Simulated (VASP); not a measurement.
```xyz
2
Lattice="3.1545 0.0000 0.0000 0.0000 3.0999 0.0000 0.0000 0.0000 3.1546" Properties=species:S:1:pos:R:3 pbc="T T T"
Zn     1.5773     1.5500     1.5773
Au     0.0632     0.0000     0.0000
```

The base run (VASP): PBE GGA, plane waves, VASP's PBE PAW potentials (set 64). Numerical set-up: 400 eV cut-off, 10×11×10 Γ-centred mesh, first-order Methfessel-Paxton smearing of 0.10 eV, potentials Zn Au.

The base run took about 30 core-seconds. Costs are core time on shared hosts, one run each; read them as rough ratios.

Pressures at a finite cut-off hold a Pulay part. With the potentials unchanged, the pressure rises from 6.24 GPa at 400 eV to 6.53 GPa at 520 eV and 6.58 GPa at 800 eV, so other potentials are best compared at equal cut-off.

```json
[
 {"setting": "base run", "cost over the base run": "reference", "electronic steps": "11", "bands": "15", "pressure (GPa)": "6.24"},
 {"setting": "ENCUT = 520", "cost over the base run": "within a factor of 2", "electronic steps": "11", "bands": "15", "pressure (GPa)": "6.53"},
 {"setting": "ENCUT = 520, POTCAR Zn_GW Au (PBE.64 set)", "cost over the base run": "within a factor of 2", "electronic steps": "12", "bands": "15", "pressure (GPa)": "6.17"},
 {"setting": "ENCUT = 800", "cost over the base run": "about 2 times", "electronic steps": "11", "bands": "15", "pressure (GPa)": "6.58"},
 {"setting": "ENCUT = 800, POTCAR Zn_sv_GW Au (PBE.64 set)", "cost over the base run": "about 4 times", "electronic steps": "12", "bands": "19", "pressure (GPa)": "6.33"}
]
```

Left out are runs that failed, have no time on record or changed the cell.

The compound is AuZn in the CsCl type structure. The cell was not relaxed at this level, it is distorted from the ideal structure.
